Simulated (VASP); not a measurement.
Calculation: PBEsol GGA, VASP's PBE PAW potentials (set 64) (plane waves; VASP).

The input files of a VASP run:

**KPOINTS**
```
K-points
0
G
 25 25 25
```

**INCAR**
```
SYSTEM=H
PREC=Accurate; ENCUT=530; LREAL=F
LASPH=T
EDIFF=1E-7; NELM=100; ALGO=Normal
ISMEAR=1; SIGMA=0.1
GGA=PS
IBRION=6; NSW=1; ISIF=3
POTIM=0.015; NFREE=2
LWAVE=F; LCHARG=F
```

### POSCAR
```
H
1
   -0.8945909939     0.8945909939     0.8945909939
    0.8945909939    -0.8945909939     0.8945909939
    0.8945909939     0.8945909939    -0.8945909939
H
1
Direct
  0.0000000000   0.0000000000   0.0000000000
```

POTCAR, in this order: H (PBE.64 set). Program: vasp_std.

The run wrote:

### OSZICAR
```
...
       N       E                     dE             d eps       ncg     rms          rms(c)
DAV:   1    -0.221265636804E+01    0.91733E-03   -0.16279E-02 10140   0.112E+00    0.757E-02
DAV:   2    -0.221270515686E+01   -0.48789E-04   -0.22890E-05 10508   0.487E-02    0.471E-02
DAV:   3    -0.221273721938E+01   -0.32063E-04   -0.93204E-06 10700   0.299E-02    0.650E-04
DAV:   4    -0.221273718734E+01    0.32037E-07   -0.90130E-09  7784   0.103E-03
   3 F= -.22127372E+01 E0= -.22127542E+01  d E =0.510267E-04
       N       E                     dE             d eps       ncg     rms          rms(c)
DAV:   1    -0.221351943782E+01   -0.78222E-03   -0.15100E-02 10216   0.105E+00    0.554E-02
DAV:   2    -0.221354713255E+01   -0.27695E-04   -0.20012E-05 10460   0.443E-02    0.344E-02
DAV:   3    -0.221357400719E+01   -0.26875E-04   -0.35866E-06 10924   0.187E-02    0.633E-04
DAV:   4    -0.221357388591E+01    0.12128E-06   -0.47706E-09  7172   0.725E-04    0.303E-04
DAV:   5    -0.221357373796E+01    0.14794E-06   -0.75742E-10  5232   0.347E-04    0.154E-05
DAV:   6    -0.221357373872E+01   -0.75365E-09   -0.99047E-13  4812   0.126E-05
   4 F= -.22135737E+01 E0= -.22135833E+01  d E =0.287958E-04
       N       E                     dE             d eps       ncg     rms          rms(c)
DAV:   1    -0.221265440177E+01    0.91934E-03   -0.19780E-02 10228   0.115E+00    0.756E-02
DAV:   2    -0.221270500559E+01   -0.50604E-04   -0.41565E-05 10384   0.628E-02    0.471E-02
DAV:   3    -0.221273726411E+01   -0.32259E-04   -0.92845E-06 11120   0.299E-02    0.634E-04
DAV:   4    -0.221273720208E+01    0.62029E-07   -0.85521E-09  8072   0.100E-03
   5 F= -.22127372E+01 E0= -.22127542E+01  d E =0.510267E-04
       N       E                     dE             d eps       ncg     rms          rms(c)
DAV:   1    -0.221356992771E+01   -0.83266E-03   -0.18161E-02 10240   0.108E+00    0.552E-02
DAV:   2    -0.221358053278E+01   -0.10605E-04   -0.39997E-05 10384   0.588E-02    0.345E-02
DAV:   3    -0.221357300697E+01    0.75258E-05   -0.35591E-06 11500   0.189E-02    0.738E-04
DAV:   4    -0.221357350026E+01   -0.49329E-06   -0.48604E-09  7060   0.723E-04    0.311E-04
DAV:   5    -0.221357373123E+01   -0.23097E-06   -0.80507E-10  5232   0.361E-04    0.156E-05
DAV:   6    -0.221357373669E+01   -0.54614E-08   -0.99225E-13  4836   0.127E-05
   6 F= -.22135737E+01 E0= -.22135833E+01  d E =0.287958E-04
       N       E                     dE             d eps       ncg     rms          rms(c)
DAV:   1    -0.221265549475E+01    0.91824E-03   -0.18647E-02 10372   0.114E+00    0.757E-02
DAV:   2    -0.221270397487E+01   -0.48480E-04   -0.30897E-05 10284   0.551E-02    0.471E-02
DAV:   3    -0.221273745818E+01   -0.33483E-04   -0.92959E-06 11184   0.299E-02    0.648E-04
DAV:   4    -0.221273727000E+01    0.18818E-06   -0.88150E-09  7768   0.102E-03    0.327E-04
DAV:   5    -0.221273717580E+01    0.94201E-07   -0.11801E-09  5408   0.460E-04
   7 F= -.22127372E+01 E0= -.22127542E+01  d E =0.510270E-04
       N       E                     dE             d eps       ncg     rms          rms(c)
DAV:   1    -0.221327154336E+01   -0.53427E-03   -0.13229E-02 37316   0.941E-01    0.507E-02
DAV:   2    -0.221329672648E+01   -0.25183E-04   -0.17312E-05 34232   0.429E-02    0.316E-02
DAV:   3    -0.221330975123E+01   -0.13025E-04   -0.41917E-06 39424   0.188E-02    0.379E-04
DAV:   4    -0.221330996086E+01   -0.20964E-06   -0.34991E-09 24988   0.660E-04    0.210E-04
DAV:   5    -0.221331006566E+01   -0.10479E-06   -0.46293E-10 18744   0.288E-04    0.126E-05
DAV:   6    -0.221331007333E+01   -0.76710E-08   -0.96223E-13 16680   0.131E-05
   8 F= -.22133101E+01 E0= -.22132926E+01  d E =-.525006E-04
       N       E                     dE             d eps       ncg     rms          rms(c)
DAV:   1    -0.221323470278E+01    0.75363E-04   -0.10981E-02 39544   0.749E-01    0.683E-02
DAV:   2    -0.221327877479E+01   -0.44072E-04   -0.15852E-05 33844   0.392E-02    0.425E-02
DAV:   3    -0.221331031723E+01   -0.31542E-04   -0.80529E-06 38428   0.240E-02    0.471E-04
DAV:   4    -0.221331016614E+01    0.15109E-06   -0.84069E-09 25780   0.960E-04    0.251E-04
DAV:   5    -0.221331008132E+01    0.84824E-07   -0.58260E-10 17752   0.329E-04
   9 F= -.22133101E+01 E0= -.22132926E+01  d E =-.525005E-04
       N       E                     dE             d eps       ncg     rms          rms(c)
DAV:   1    -0.221338821159E+01   -0.78045E-04   -0.11563E-02 39096   0.768E-01    0.490E-02
DAV:   2    -0.221336885067E+01    0.19361E-04   -0.14745E-05 34188   0.372E-02    0.303E-02
DAV:   3    -0.221330912615E+01    0.59725E-04   -0.38428E-06 39324   0.167E-02    0.511E-04
DAV:   4    -0.221330951874E+01   -0.39260E-06   -0.55089E-09 23760   0.799E-04    0.285E-04
DAV:   5    -0.221331006040E+01   -0.54166E-06   -0.49691E-10 17924   0.254E-04    0.868E-06
DAV:   6    -0.221331006846E+01   -0.80616E-08   -0.13094E-12 16716   0.120E-05
  10 F= -.22133101E+01 E0= -.22132926E+01  d E =-.525006E-04
       N       E                     dE             d eps       ncg     rms          rms(c)
DAV:   1    -0.221323482450E+01    0.75236E-04   -0.11211E-02 39552   0.780E-01    0.683E-02
DAV:   2    -0.221328015778E+01   -0.45333E-04   -0.14582E-05 35108   0.371E-02    0.425E-02
DAV:   3    -0.221331006417E+01   -0.29906E-04   -0.80384E-06 38456   0.240E-02    0.471E-04
DAV:   4    -0.221331007171E+01   -0.75356E-08   -0.84265E-09 25688   0.965E-04
  11 F= -.22133101E+01 E0= -.22132926E+01  d E =-.525004E-04
       N       E                     dE             d eps       ncg     rms          rms(c)
DAV:   1    -0.221315239302E+01    0.15767E-03   -0.10349E-02 39540   0.726E-01    0.490E-02
DAV:   2    -0.221322015144E+01   -0.67758E-04   -0.12672E-05 34820   0.340E-02    0.303E-02
DAV:   3    -0.221331103321E+01   -0.90882E-04   -0.40013E-06 39992   0.169E-02    0.520E-04
DAV:   4    -0.221331065106E+01    0.38215E-06   -0.43053E-09 24044   0.691E-04    0.282E-04
DAV:   5    -0.221331008566E+01    0.56540E-06   -0.48220E-10 17560   0.252E-04    0.848E-06
DAV:   6    -0.221331007675E+01    0.89158E-08   -0.12125E-12 16564   0.118E-05
  12 F= -.22133101E+01 E0= -.22132926E+01  d E =-.525006E-04
       N       E                     dE             d eps       ncg     rms          rms(c)
DAV:   1    -0.221323469472E+01    0.75391E-04   -0.11720E-02 38352   0.787E-01    0.683E-02
DAV:   2    -0.221328014426E+01   -0.45450E-04   -0.16138E-05 34392   0.400E-02    0.425E-02
DAV:   3    -0.221331006448E+01   -0.29920E-04   -0.80679E-06 38488   0.241E-02    0.471E-04
DAV:   4    -0.221331007182E+01   -0.73455E-08   -0.82084E-09 26276   0.956E-04
  13 F= -.22133101E+01 E0= -.22132926E+01  d E =-.525004E-04
       N       E                     dE             d eps       ncg     rms          rms(c)
DAV:   1    -0.221325322405E+01    0.56840E-04   -0.50259E-02  4496   0.173E+00    0.353E-02
DAV:   2    -0.221331231638E+01   -0.59092E-04   -0.83131E-05  3808   0.897E-02    0.216E-02
DAV:   3    -0.221338600980E+01   -0.73693E-04   -0.19808E-06  4484   0.120E-02    0.235E-04
DAV:   4    -0.221338595190E+01    0.57895E-07   -0.20947E-09  2912   0.504E-04
  14 F= -.22133860E+01 E0= -.22133506E+01  d E =-.106050E-03
       N       E                     dE             d eps       ncg     rms          rms(c)
DAV:   1    -0.221333725052E+01    0.48759E-04   -0.18063E-01  3724   0.327E+00    0.828E-03
DAV:   2    -0.221338582444E+01   -0.48574E-04   -0.47529E-04  3876   0.193E-01    0.477E-03
DAV:   3    -0.221338597716E+01   -0.15272E-06   -0.58509E-08  4288   0.281E-03    0.233E-04
DAV:   4    -0.221338597148E+01    0.56807E-08   -0.13811E-10  2576   0.143E-04
  15 F= -.22133860E+01 E0= -.22133506E+01  d E =-.106050E-03
```

### OUTCAR
```
------------------------ aborting loop because EDIFF is reached ----------------------------------------
  FORCE on cell =-STRESS in cart. coord.  units (eV):
  Direction    XX          YY          ZZ          XY          YZ          ZX
  --------------------------------------------------------------------------------------
  Total        0.0272632      0.0272632      0.0272632      0.0000000     -0.0000000      0.0000000
  in kB       15.2529271     15.2529271     15.2529271      0.0000000     -0.0000000      0.0000000
  external PRESSURE =      15.2529271 kB  Pullay stress =       0.0000000 kB
  volume of cell :        2.86
      direct lattice vectors                 reciprocal lattice vectors
    -0.894590994  0.894590994  0.894590994     0.000000000  0.558914636  0.558914636
     0.894590994 -0.894590994  0.894590994     0.558914636  0.000000000  0.558914636
     0.894590994  0.894590994 -0.894590994     0.558914636  0.558914636  0.000000000
 POSITION                                       TOTAL-FORCE (eV/Angst)
 -----------------------------------------------------------------------------------
     -0.01500      0.00000      0.00000         0.000000     -0.000000      0.000000
 -----------------------------------------------------------------------------------
    total drift:                               -0.000002     -0.000000     -0.000000
  FREE ENERGIE OF THE ION-ELECTRON SYSTEM (eV)
  ---------------------------------------------------
  free  energy   TOTEN  =        -2.2133859715 eV

  energy  without entropy=       -2.2132799213  energy(sigma->0) =       -2.21335062

   1 f  =    0.000000 THz     0.000000 2PiTHz    0.000000 cm-1     0.000000 meV
             X         Y         Z           dx          dy          dz
      0.000000  0.000000  0.000000     1.000000    0.000000    0.000000

   2 f  =    0.000000 THz     0.000000 2PiTHz    0.000000 cm-1     0.000000 meV
             X         Y         Z           dx          dy          dz
      0.000000  0.000000  0.000000     0.000000    1.000000    0.000000

   3 f  =    0.000000 THz     0.000000 2PiTHz    0.000000 cm-1     0.000000 meV
             X         Y         Z           dx          dy          dz
      0.000000  0.000000  0.000000     0.000000    0.000000    1.000000

 ELASTIC MODULI CONTR FROM IONIC RELAXATION (kBar)
 Direction    XX          YY          ZZ          XY          YZ          ZX
 --------------------------------------------------------------------------------
 XX           0.0000      0.0000      0.0000      0.0000      0.0000      0.0000
 YY           0.0000      0.0000      0.0000      0.0000      0.0000      0.0000
 ZZ           0.0000      0.0000      0.0000      0.0000      0.0000      0.0000
 XY           0.0000      0.0000      0.0000      0.0000      0.0000      0.0000
 YZ           0.0000      0.0000      0.0000      0.0000      0.0000      0.0000
 ZX           0.0000      0.0000      0.0000      0.0000      0.0000      0.0000
 --------------------------------------------------------------------------------

 TOTAL ELASTIC MODULI (kBar)
 Direction    XX          YY          ZZ          XY          YZ          ZX
 --------------------------------------------------------------------------------
 XX        1703.5161    958.2963    958.2963     -0.0000     -0.0000     -0.0000
 YY         958.2963   1703.5161    958.2963      0.0000      0.0000      0.0000
 ZZ         958.2963    958.2963   1703.5161     -0.0000      0.0000      0.0000
 XY          -0.0000      0.0000     -0.0000    202.1619      0.0000      0.0000
 YZ          -0.0000      0.0000      0.0000      0.0000    202.1619      0.0000
 ZX          -0.0000      0.0000      0.0000      0.0000      0.0000    202.1619
 --------------------------------------------------------------------------------
```
(Selected blocks of OUTCAR.)

Finite-difference elastic constants of metals are sensitive to mesh and smearing; shear constants can be off by tens of GPa.

The structure was generated: H was put into the bcc type (Im-3m), which need not be its known phase. It was relaxed first.
